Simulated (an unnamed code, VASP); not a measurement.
# W2S2N (W2NS2 MXene bilayer, AA): VASP beside the unnamed code, part 2 of 2

Wanted: the spread between two codes on one cell, functional and k mesh. The cell is taken from a series of runs on this material, whose earlier steps may have relaxed, scaled, displaced or heated it; both programs get it as it stands.

VASP 6.6.1 and the unnamed code.

So far: Set-up; the unnamed code: single point, LDA; VASP: single point, LDA.

## (3) VASP: single point, LDA (continued)

Level of this step: LDA, no spin polarisation; plane waves and PAW (S, W, N) (VASP).

Numbers of over 12 decimals in the logs are rounded to 6 here.

OUTCAR, selected parts (step 3):

```text
ion  position               nearest neighbor table
   1  0.333  0.667  0.271-   5 2.37   5 2.37   5 2.37
   2  0.667  0.333  0.454-   6 2.38   6 2.38   6 2.38
   3  0.333  0.667  0.546-   7 2.38   7 2.38   7 2.38
   4  0.667  0.333  0.729-   8 2.37   8 2.37   8 2.37
   5  0.667  0.333  0.321-   9 2.21   9 2.21   9 2.21   1 2.37   1 2.37   1 2.37   6 3.26   6 3.26
                             6 3.26
   6  0.333  0.667  0.405-   9 2.20   9 2.20   9 2.20   2 2.38   2 2.38   2 2.38   5 3.26   5 3.26
                             5 3.26
   7  0.667  0.333  0.595-  10 2.20  10 2.20  10 2.20   3 2.38   3 2.38   3 2.38   8 3.26   8 3.26
                             8 3.26
   8  0.333  0.667  0.679-  10 2.21  10 2.21  10 2.21   4 2.37   4 2.37   4 2.37   7 3.26   7 3.26
                             7 3.26
   9  0.000  0.000  0.363-   6 2.20   6 2.20   6 2.20   5 2.21   5 2.21   5 2.21
  10  0.000  0.000  0.637-   7 2.20   7 2.20   7 2.20   8 2.21   8 2.21   8 2.21

  LATTYP: Found a hexagonal cell.
 ALAT       =     2.9657850575
 C/A-ratio  =    11.1846450856

 Subroutine GETGRP returns: Found 12 space group operations
 (whereof 12 operations were pure point group operations)

The static configuration has the point symmetry D_3d.

 Found     37 irreducible k-points:

   k-points           NKPTS =     37   k-points in BZ     NKDIM =     37   number of bands    NBANDS=     39

   dimension x,y,z NGX =    24 NGY =   24 NGZ =  250
   dimension x,y,z NGXF=    48 NGYF=   48 NGZF=  500

   ENCUT  =  520.0 eV  38.22 Ry    6.18 a.u.   5.51  5.51 61.68*2*pi/ulx,y,z

   NELECT =      58.0000    total number of electrons

 k-points in reciprocal lattice and weights: Automatic mesh
   0.00000000  0.00000000  0.00000000       0.003
   0.05555556  0.00000000  0.00000000       0.019
   0.11111111  0.00000000  0.00000000       0.019
   0.16666667  0.00000000  0.00000000       0.019
   0.22222222  0.00000000  0.00000000       0.019
   0.27777778  0.00000000  0.00000000       0.019
   0.33333333  0.00000000  0.00000000       0.019
   0.38888889 -0.00000000  0.00000000       0.019
   0.44444444  0.00000000  0.00000000       0.019
[...]
0.33333333  0.27777778  0.00000000       0.037
   0.33333333  0.33333333  0.00000000       0.006

 dipolmoment           0.000000      0.000000     -0.000000 electrons x Angstroem

 average (electrostatic) potential at core
       1 -90.5417       2 -90.5617       3 -90.5617       4 -90.5417       5 -44.7334
       6 -44.7425       7 -44.7425       8 -44.7334       9 -67.7816      10 -67.7816

 E-fermi :   2.0503

 k-point     1 :       0.0000    0.0000    0.0000
  band No.  band energies     occupation
    ...
     28       1.4439      2.00000
     29       1.4545      2.00000
     30       1.4545      2.00000
     31       1.4721      2.00000
     32       1.7155      2.00000
     33       2.2353      0.00156
     34       2.2353      0.00156
     35       2.2547      0.00074
     36       2.2547      0.00074
     37       4.8627      0.00000
    ...

 k-point     2 :       0.0556    0.0000    0.0000
  band No.  band energies     occupation
    ...
     28       1.7451      1.99999
     29       1.8723      1.99796
     30       1.8939      1.99530
     31       1.9860      1.84651
     32       2.0000      1.75045
     33       2.0932      0.31952
     34       2.1061      0.20713
     35       2.1750      0.01595
     36       2.1923      0.00821
     37       4.7192      0.00000
    ...

 k-point     3 :       0.1111    0.0000    0.0000
  band No.  band energies     occupation
    ...
     28       1.5292      2.00000
     29       1.7975      1.99989
     30       1.9157      1.98911
     31       2.0309      1.35892
     32       2.0541      0.92762
     33       2.4634      0.00000
     34       2.4895      0.00000
     35       2.6043      0.00000
     36       2.6161      0.00000
     37       4.4475      0.00000
    ...

  Total       -0.2481234     -0.2481234     -0.1908958      0.0000000      0.0000000      0.0000000
  in kB       -1.5732815     -1.5732815     -1.2104173      0.0000000      0.0000000      0.0000000
  external PRESSURE =      -1.4523268 kB  Pullay stress =       0.0000000 kB

  energy-cutoff  :      520.00
  volume of cell :      252.68
      direct lattice vectors                 reciprocal lattice vectors
     2.965785058  0.000000000  0.000000000     0.337178852  0.194670301  0.000000000
    -1.482892529  2.568445202  0.000000000     0.000000000  0.389340602  0.000000000
     0.000000000  0.000000000 33.171253268     0.000000000  0.000000000  0.030146585

 POSITION                                       TOTAL-FORCE (eV/Angst)
 -----------------------------------------------------------------------------------
     -0.00000      1.71230      9.00000         0.000000      0.000000      0.026851
      1.48289      0.85615     15.06631         0.000000     -0.000000     -0.038110
     -0.00000      1.71230     18.10494        -0.000000      0.000000      0.038110
      1.48289      0.85615     24.17125        -0.000000     -0.000000     -0.026851
      1.48289      0.85615     10.64431         0.000000      0.000000     -0.037364
     -0.00000      1.71230     13.41973         0.000000      0.000000      0.056045
      1.48289      0.85615     19.75152         0.000000      0.000000     -0.056045
     -0.00000      1.71230     22.52694         0.000000      0.000000      0.037364
      0.00000      0.00000     12.03719         0.000000     -0.000000     -0.011965
      0.00000      0.00000     21.13406         0.000000      0.000000      0.011965
 -----------------------------------------------------------------------------------
    total drift:                                0.000000     -0.000000     -0.000000

  FREE ENERGIE OF THE ION-ELECTRON SYSTEM (eV)
  ---------------------------------------------------
  free  energy   TOTEN  =       -97.4701332551 eV

  energy  without entropy=      -97.4567528648  energy(sigma->0) =      -97.46344306

 vacuum level on the upper side and lower side of the slab         7.276         7.276

 total charge
# of ion       s       p       d       tot
------------------------------------------
    1        1.366   2.354   0.000   3.720
    2        1.368   2.349   0.000   3.717
    3        1.368   2.349   0.000   3.717
    4        1.366   2.354   0.000   3.720
    5        0.561   0.706   4.367   5.633
    6        0.562   0.710   4.368   5.640
    7        0.562   0.710   4.368   5.640
    8        0.561   0.706   4.367   5.633
    9        1.217   2.472   0.000   3.689
   10        1.217   2.472   0.000   3.689
--------------------------------------------------
tot         10.149  17.180  17.469  44.798

[... 3 further parts left out ...]
```

This run has no spin polarisation, so a moment on W, if there is one, isn't seen. The data set W keeps the semicore shell frozen, which is cheaper and a little less accurate.

## (4) Comparison

Known differences besides the potentials themselves: the data sets hold 90 valence electrons in the unnamed code (on its default PAW (the set named soft_2) files) and 58 in VASP; the cutoff is 420 eV in the unnamed code and 520 eV in VASP; VASP's log shows a relativistic correction to its local exchange, the unnamed code's none. Total energies have different zeros and are not compared.

Both answers:

| quantity | unnamed code | VASP | difference |
| --- | --- | --- | --- |
| work function, lower of the two faces (eV) | 5.25 | 5.23 | +0.02 |
| work function, higher of the two faces (eV) | 5.25 | 5.23 | +0.02 |

Where the cell holds vacuum, a pressure given here is an average over it and none of the material.

## (5) Results

| Item | Value |
| --- | --- |
| difference in work function, higher of the two faces (single point, LDA) | 0.020 eV |

What this shows: The difference in work function, higher of the two faces is 0.020 eV (single point, LDA). The data sets hold unlike numbers of valence electrons (90 in the unnamed code and 58 in VASP), so part of the differences may come from the potentials. How closely two codes agree says nothing of how well the functional describes the real material.

Measured cost of the runs behind these results (LDA, W2S2N, 10 atoms, k-mesh 18×18×1), on shared hosts:

| program | run | cutoff | hardware | wall time |
| --- | --- | --- | --- | --- |
| VASP | SCF | 520 eV | 2 MPI ranks of AMD EPYC 9R45 (Zen 5) | not given |
| unnamed code | SCF, bands and DOS | 420 eV | 4 threads of Intel Xeon Platinum 8488C (Sapphire Rapids) | 36 s |

[Lines on the potential files, build, host, timing and source positions are cut from VASP's logs without a mark.]

[Logs are printed without paths, hosts, clocks, repeated set-up lines and the standing remarks that a program may print on its own settings, such as how far it seeks lower states.]

[Hosts, paths, dates, database ids (printed as entryN), source tags and the programs' standing remarks are cut or masked in the printed files.]

[VASP runs that did not converge can be left out without a line of their own.]
